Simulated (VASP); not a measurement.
VASP runs on CuI share one base input (PBEsol GGA, plane waves, VASP's PBE PAW potentials (set 64)) and change the settings named in each case.

### INCAR
```
SYSTEM = CuI
PREC = Accurate; ENCUT = 300; LREAL = Auto
LASPH = T
EDIFF = 1E-6; NELM = 100; ALGO = Normal
LMAXMIX = 4
ISMEAR = 1; SIGMA = 0.05
GGA = PS
ISIF = 2
LWAVE = F; LCHARG = F
```

File POSCAR:
```
CuI
1
    6.1105000000     0.0000000000     0.0000000000
    0.0000000000     8.6415520000     0.0000000000
    0.0000000000     0.0000000000    22.4170000000
Cu I
8 8
Direct
  0.0000000000   0.6250000000   0.4522910000
  0.5000000000   0.3750000000   0.3568720000
  0.0000000000   0.1250000000   0.4522910000
  0.5000000000   0.8750000000   0.3568720000
  0.0000000000   0.1250000000   0.6431280000
  0.5000000000   0.8750000000   0.5477090000
  0.0000000000   0.6250000000   0.6431280000
  0.5000000000   0.3750000000   0.5477090000
  0.2500000000   0.3750000000   0.4522910000
  0.7500000000   0.1250000000   0.3568720000
  0.2500000000   0.8750000000   0.4522910000
  0.7500000000   0.6250000000   0.3568720000
  0.2500000000   0.8750000000   0.6431280000
  0.7500000000   0.6250000000   0.5477090000
  0.2500000000   0.3750000000   0.6431280000
  0.7500000000   0.1250000000   0.5477090000
```

### KPOINTS
```
Automatic mesh
0
Gamma
3 3 1
```

POTCAR, in this order: Cu I (PBE.64 set). Program: vasp_std.

```csv
change,E(σ→0) (eV/atom),gap on the mesh (eV)
base run,-2.9706,1.07
ENCUT = 390,-2.9707,1.07
NBANDS = 104,-2.9706,1.07
GGA = PE,…,…
"LDAU = .TRUE., LDAUJ = 0 0, LDAUL = 2 -1, LDAUTYPE = 2, LDAUU = 4.0 0",…,…
```

**Question.** Some entries are withheld; supply them.

**Answer.** 
- GGA = PE, E(σ→0) (eV/atom): -2.6617
- GGA = PE, gap on the mesh (eV): 1.11
- LDAU = .TRUE., LDAUJ = 0 0, LDAUL = 2 -1, LDAUTYPE = 2, LDAUU = 4.0 0, E(σ→0) (eV/atom): -2.4261
- LDAU = .TRUE., LDAUJ = 0 0, LDAUL = 2 -1, LDAUTYPE = 2, LDAUU = 4.0 0, gap on the mesh (eV): 1.63

Energies of different potentials or functionals have different zeros.  The cell holds a wide vacuum, so values per volume refer to the whole cell.

The cell is a sheet with vacuum, built from a generated structure.
